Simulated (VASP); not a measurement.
# Ni(111) in VASP

Aim: model Ni(111) by a slab and find how far its highest filled level lies below the vacuum.

Method: r2SCAN, spin-polarised from a ferromagnetic start; plane waves and PAW (Ni), in VASP 6.6.1.

This is a report of a sequence of runs, with most program output left out.

## Step 1: The structure

The cell holds 7 atoms: 7 Ni. Cell: a = 2.489 Å, b = 2.489 Å, c = 30.194 Å, α = 90.0°, β = 90.0°, γ = 60.0°. Vacuum lies along c.

## Step 2: Vacuum level and density of states

A static run writes the electrostatic potential without exchange and correlation (LVHAR), which is flat in the vacuum and gives the level to count from. The dipole correction cancels the field that unlike faces would set up across the vacuum.

INCAR

```
SYSTEM = Ni
PREC = Normal
ENCUT = 300
EDIFF = 1E-06
NELM = 120
ISMEAR = -1
SIGMA = 0.1
LREAL = .FALSE.
ALGO = Normal
METAGGA = R2SCAN
LASPH = .TRUE.
NBANDS = 62
ISPIN = 2
MAGMOM = 1 1 1 1 1 1 1
LMAXMIX = 4
LORBIT = 11
LWAVE = .FALSE.
LCHARG = .TRUE.
IDIPOL = 3
LDIPOL = .TRUE.
DIPOL = 0.5 0.5 0.5
LVHAR = .TRUE.
LVACPOTAV = .TRUE.
LELF = .TRUE.
NEDOS = 1500
```

POSCAR

```
Ni
1.0
    2.4890158698      0.0000000000      0.0000000000
    1.2445079349      2.1555509736      0.0000000000
    0.0000000000      0.0000000000     30.1936376853
Ni
7
Direct
    0.0000000000      0.0000000000      0.2980760415
    0.3333333333      0.3333333333      0.3653840277
    0.6666666667      0.6666666667      0.4326920138
    0.0000000000      0.0000000000      0.5000000000
    0.3333333333      0.3333333333      0.5673079862
    0.6666666667      0.6666666667      0.6346159723
    0.0000000000      0.0000000000      0.7019239585
```

KPOINTS

```
Automatic mesh
0
Gamma
21 21 1
0 0 0
```

KPOINTS_OPT

```
Line mode
14
Line-mode
Reciprocal
  0.00000000   0.00000000   0.00000000 GAMMA
  0.00000000  -0.50000000   0.00000000 M

  0.00000000  -0.50000000   0.00000000 M
  0.33333333  -0.33333333   0.00000000 K

  0.33333333  -0.33333333   0.00000000 K
  0.00000000   0.00000000   0.00000000 GAMMA
```

Potentials, in the order of the species: Ni (PBE family, release 64).

Run with:

```bash
$ mpirun -np 2 vasp_std
```

It took 18 min on 2 MPI ranks of Intel Xeon 6975P-C (Granite Rapids), shared host; peak memory 0.69 GiB.

The magnetic state follows from one typed start and may not be the lowest. With spin, VASP writes an ELF for each channel. SCAN-type functionals tend to overstate the moments of itinerant magnets. The PAW data sets were made with PBE, which is usual practice but a small mismatch for other functionals.

Numbers from this step:

* electronic cycles: 56
* electrons: 70
* free energy (TOTEN): -82.2858 eV
* energy at zero smearing: -82.1465 eV
* Fermi energy: 1.886 eV
* moment of the cell, from the last line of the log: 5.335 μB
* metallic: yes
* DOS at the Fermi level: 8.384 states/eV/cell
* dipole moment: 0, 0, 0 e·Å
* work functions of the upper and lower face: 4.831, 4.831 eV

Spin moment in the PAW sphere by atom:

```tsv
atom	spin moment in the PAW sphere (μB)
Ni1	0.832
Ni2	0.798
Ni3	0.743
Ni4	0.750
Ni5	0.743
Ni6	0.798
Ni7	0.832
```

Spin up. The electronic bands at the labelled points (eV, zero at the Fermi level; # counts the bands kept):

```tsv
point	#33	#34	#35	#36	#37	#38	#39	#40
Γ	-1.65	-1.49	-1.49	-1.29	-1.29	-1.19	-1.19	-1.10
0.46 of the way	-1.69	-1.57	-1.41	-1.28	-1.22	-1.17	-1.05	-0.33
M	-0.95	-0.93	-0.93	0.04	0.86	1.59	2.09	2.35
0.54 of the way	-1.17	-1.07	-1.05	2.12	2.44	2.81	3.19	3.55
K	-1.21	-1.16	-1.16	4.72	4.76	4.76	4.81	5.04
0.46 of the way	-1.27	-1.26	-1.20	-1.04	-1.00	-0.96	-0.42	0.65
Γ	-1.65	-1.49	-1.49	-1.29	-1.29	-1.19	-1.19	-1.10
```

The density of states has structure finer than the step of the table below, so its rows give means over 1 eV, whole bins alone (the curve runs from -11.1 to 7.91 eV). Peaks (eV: height): total up -2.8: 11.5, -1.2: 12.3; total down -1.8: 11.0, 0.3: 8.52; Ni s up -5.0: 0.537, -0.1: 0.128, 6.7: 0.302; Ni s down -4.5: 0.487, -1.9: 0.126, 1.3: 0.0935, 7.1: 0.327; Ni p up -3.0: 0.417, 2.5: 0.400, 3.3: 0.405, 7.6: 0.363.

Means over bins of 0.073 eV. The density of states by energy, zero at the Fermi level; means over each step; 7 of 8 lines; values in states/eV/cell:

```tsv
energy (eV)	total up	total down	Ni s up	Ni s down	Ni p up	Ni p down	Ni d up
-10	7.3e-4	0.00617	5.2e-4	0.00449	0	5.3e-5	0
-9	0.0990	0.143	0.0703	0.0993	0.00380	0.00699	4.3e-5
-8	0.262	0.284	0.170	0.180	0.0230	0.0287	0.00404
-7	0.418	0.427	0.236	0.237	0.0565	0.0635	0.0249
-6	0.740	0.621	0.317	0.284	0.112	0.112	0.152
-5	3.09	1.33	0.486	0.379	0.225	0.191	1.98
-4	6.23	3.25	0.182	0.364	0.323	0.276	5.21
-3	9.38	5.22	0.0840	0.107	0.382	0.318	8.39
-2	9.56	8.96	0.0819	0.0998	0.228	0.502	8.85
-1	7.32	8.75	0.0760	0.0479	0.112	0.277	6.96
0	1.05	7.34	0.111	0.0432	0.192	0.123	0.606
1	0.980	2.19	0.113	0.0814	0.271	0.184	0.409
2	0.933	1.15	0.0993	0.0876	0.320	0.273	0.309
3	0.892	0.991	0.0774	0.0703	0.354	0.312	0.248
4	0.703	0.811	0.0490	0.0502	0.292	0.286	0.185
5	0.742	0.799	0.0367	0.0333	0.240	0.245	0.146
6	1.04	0.772	0.179	0.0523	0.173	0.147	0.222
7	1.59	1.54	0.270	0.284	0.287	0.214	0.314
```

The planar average of the electrostatic potential oscillates, so the rows of the table below give means over windows of 2 Å about each position, cut where the curve ends. Its maxima inside the range that stand out by 2 % of the span (Å: eV): 10.0: -0.151, 12.0: -0.167, 14.0: -0.207, 16.2: -0.207, 18.2: -0.167, 20.2: -0.151. Its minima: 9.0: -20.5, 11.1: -20.6, 13.1: -20.7, 15.1: -20.7, 17.1: -20.7, 19.1: -20.6, 21.2: -20.5.

Zero at the Fermi level. Table of planar average of the electrostatic potential by height; means over each step:

height (Å), planar average of the electrostatic potential (eV) and a bar from the least value:
```
     1.00        4.8 ##############################
     3.00        4.8 ##############################
     5.00        4.8 ##############################
     7.00        4.2 #############################
     9.00       -9.2 #
    11.00       -9.5 
    13.00       -9.4 
    15.00       -9.4 
    17.00       -9.4 
    19.00       -9.5 
    21.00       -9.3 
    23.00        3.7 ############################
    25.00        4.8 ##############################
    27.00        4.8 ##############################
    29.00        4.8 ##############################
```

Density of states in the PAW spheres, an atom over height of the layer and energy from the Fermi level.

Values in states/eV, 22 rows by 7 columns, each cell a mean:
```
1.19 1.19 1.11 1.07 1.11 1.19 1.19
1.05 1.23 1.15 1.25 1.15 1.23 1.05
1.09 1.04 1.07 1.10 1.07 1.04 1.09
1.84 1.41 1.69 1.69 1.69 1.41 1.84
2.89 2.50 2.87 2.82 2.87 2.50 2.89
3.40 2.77 2.80 2.75 2.80 2.77 3.40
2.95 2.39 2.51 2.37 2.51 2.39 2.95
2.40 1.96 2.00 2.02 2.00 1.96 2.40
2.28 2.24 2.09 2.19 2.09 2.24 2.28
1.66 2.01 1.86 1.90 1.86 2.01 1.66
1.19 1.51 1.51 1.49 1.51 1.51 1.19
1.00 1.34 1.24 1.29 1.24 1.34 1.00
0.81 1.39 1.23 1.20 1.23 1.39 0.81
0.49 1.01 0.86 0.85 0.86 1.01 0.49
0.29 0.56 0.49 0.49 0.49 0.56 0.29
0.18 0.27 0.26 0.27 0.26 0.27 0.18
0.13 0.17 0.18 0.18 0.18 0.17 0.13
0.10 0.13 0.14 0.12 0.14 0.13 0.10
0.09 0.12 0.12 0.11 0.12 0.12 0.09
0.06 0.10 0.09 0.10 0.09 0.10 0.06
0.05 0.09 0.07 0.09 0.07 0.09 0.05
0.04 0.08 0.07 0.08 0.07 0.08 0.04
```
Columns: height of the layer (Å) from 9 to 21.2; rows upwards: energy from the Fermi level (eV) from -7.9 to 0.5.

Spin down. The electronic bands at the labelled points (eV, zero at the Fermi level; # counts the bands kept):

```tsv
point	#27	#28	#29	#30	#31	#32	#33	#34
Γ	-1.18	-0.89	-0.89	-0.86	-0.86	-0.76	-0.76	-0.63
0.46 of the way	-0.90	-0.89	-0.75	-0.73	-0.64	-0.62	-0.56	-0.53
M	-0.22	0.21	0.23	0.30	0.40	0.47	0.50	0.54
0.54 of the way	-0.64	-0.53	0.01	0.03	0.10	0.28	0.44	0.47
K	-0.96	-0.96	-0.06	-0.06	0.11	0.29	0.29	0.42
0.46 of the way	-0.89	-0.89	-0.74	-0.53	-0.16	-0.03	0.03	0.08
Γ	-1.18	-0.89	-0.89	-0.86	-0.86	-0.76	-0.76	-0.63
```

Force by atom:

```tsv
atom	x (eV/Å)	y (eV/Å)	z (eV/Å)	size
Ni1	0.000	0.000	0.259	0.259
Ni2	0.000	0.000	-0.114	0.114
Ni3	0.000	0.000	-0.012	0.012
Ni4	0.000	0.000	0.000	0.000
Ni5	0.000	0.000	0.012	0.012
Ni6	0.000	0.000	0.114	0.114
Ni7	0.000	0.000	-0.259	0.259
```

Spin density in the ca plane at fractional y = 0.000, with atoms of Ni within 0.2 Å of it.

Values in e/Å³, 5 rows by 16 columns, each cell a mean:
```
0.0 0.0 0.0 0.0 0.2 0.6 0.0 0.0 0.0 0.0 0.1 0.7 0.0 0.0 0.0 0.0
0.0 0.0 0.0 0.0 0.0 0.0 0.0 0.0 0.0 0.0 0.0 0.1 0.0 0.0 0.0 0.0
0.0 0.1 0.0 0.0 0.0 0.0 0.0 0.1 0.0 0.0 0.0 0.0 0.0 0.0 0.0 0.0
0.0 0.0 0.0 0.0 0.0 0.2 0.0 0.0 0.0 0.0 0.0 0.2 0.0 0.0 0.0 0.0
0.0 0.0 0.0 0.0 0.3 0.8 0.0 0.0 0.0 0.0 0.3 1.0 0.0 0.0 0.0 0.0
```
Columns run along c (16.0 Å, from fractional 0.34 to 0.87 of the cell), rows up along a (2.5 Å). Atoms in or near the plane, at fractional coordinates: Ni at (0.50, 0.00), Ni at (0.70, 0.00).

Electrostatic potential energy in the ca plane at fractional y = 0.000, with atoms of Ni within 0.2 Å of it. With pseudopotentials it is smooth inside the atoms' cores, unlike the true potential.

Ten even steps from '0' (-66 eV) to '9' (7 eV), each cell a mean:
```
99999999999850027999999999998400389999999999
99889999889974368998899998899743689999999999
98778998788998889987789987899888899999999999
98778987678999999987789876789999999999999999
98778998778998899987789877799988999999999999
99888998889986578988899988899866799999999999
99999999999862038999999999998510489999999999
99999999999850017999999999998300289999999999
```
Columns run along c (16.0 Å, from fractional 0.34 to 0.87 of the cell; values clipped at the 3rd and 97th percentile), rows up along a (2.5 Å). Atoms in or near the plane, at fractional coordinates: Ni at (0.50, 0.00), Ni at (0.70, 0.00).

ELF of up spins in the ca plane at fractional y = 0.000, with atoms of Ni within 0.2 Å of it. It is the smooth field of the valence electrons, not physical close to the nuclei.

Ten even steps from '0' (0.00) to '9' (0.36), each cell a mean:
```
66666666676520025666666666655100343340000000
55555655556542245655556555555312443370100000
55555555555555555555555555555555554310000000
55445554455665566544555544556656665310100000
55455555455655556554555555556555555321100000
55555655555553355555556555555434544212100000
56556665666520035665566656655101343390100000
67777677786510025787776777754000243500000000
```
Columns run along c (16.0 Å, from fractional 0.34 to 0.87 of the cell), rows up along a (2.5 Å). Atoms in or near the plane, at fractional coordinates: Ni at (0.50, 0.00), Ni at (0.70, 0.00).

The map of layer states is cut here 0.5 eV above the Fermi level, so it leaves out the states above that.

The program warns that it found no field-free vacuum at its default tolerance, so these levels carry more doubt.

On this mesh the fine structure of the density of states is sampling noise, and high empty states may be cut by the number of bands.

## Step 3: Derived quantities

This step: slab, r2SCAN; plane waves and PAW (VASP 6.6.1).

No new run; the numbers come from the runs before.

## Step 4: Slab, other settings: NBANDS = 47

This step: r2SCAN, spin-polarised from a ferromagnetic start; plane waves and PAW (Ni) (VASP 6.6.1).

The run is repeated with some settings moved, to see what they change.

INCAR: that of step 2 with these lines changed.

```diff
@@ -11,3 +11,3 @@
 LASPH = .TRUE.
-NBANDS = 62
+NBANDS = 47
 ISPIN = 2
@@ -17,3 +17,4 @@
 LWAVE = .FALSE.
-LCHARG = .TRUE.
+LCHARG = .FALSE.
+KPAR = 2
 IDIPOL = 3
@@ -23,3 +24 @@
 LVACPOTAV = .TRUE.
-LELF = .TRUE.
-NEDOS = 1500
```

POSCAR is that of step 2.

KPOINTS is that of step 2.

Run with:

```bash
$ mpirun -np 2 vasp_std
```

It took 8.9 min on 2 MPI ranks; peak memory 0.61 GiB; 16 min of CPU time.

This step gave:

```
electronic cycles : 41
Fermi energy      : 1.884 eV
```

Force by atom:

```tsv
atom	x (eV/Å)	y (eV/Å)	z (eV/Å)	size
Ni1	0.000	0.000	0.259	0.259
Ni2	0.000	0.000	-0.114	0.114
Ni3	0.000	0.000	-0.012	0.012
Ni4	0.000	0.000	0.000	0.000
Ni5	0.000	0.000	0.012	0.012
Ni6	0.000	0.000	0.114	0.114
Ni7	0.000	0.000	-0.259	0.259
```

Settings moved on purpose: NBANDS = 47.

Side by side:

```tsv
quantity	this run	the run it repeats	difference
energy at zero smearing (eV)	-82.147	-82.147	8.3e-6
free energy (TOTEN) (eV)	-82.286	-82.286	2.8e-5
Fermi energy (eV)	1.8842	1.886	-0.00180
moment of the cell, from the last line of the log (μB)	5.3351	5.335	1.0e-4
electronic cycles	41	56	-15
```

The energy stays within 0.1 meV an atom.

## Step 5: Summary of results

```json
{
  "work function of the clean slab": "4.83 eV"
}
```

The work function is 4.83 eV at both faces. The program warned about the flatness of the vacuum, which adds doubt to these levels. The largest moment is 0.83 μB. No atom was relaxed. The cell in the plane was kept as given and was not relaxed here.

[Lines on the potential files, build, host, timing and source positions are cut from VASP's logs without a mark.]

[Logs are printed without paths, hosts, clocks, repeated set-up lines and the standing remarks that a program may print on its own settings, such as how far it seeks lower states.]

[Hosts, paths, dates, database ids (printed as entryN), source tags and the programs' standing remarks are cut or masked in the printed files.]

[Runs that stopped without an error message from VASP are left out.]

[In band tables of VASP the shares of atoms and orbitals are scaled to a sum of 1 inside the atoms' spheres.]
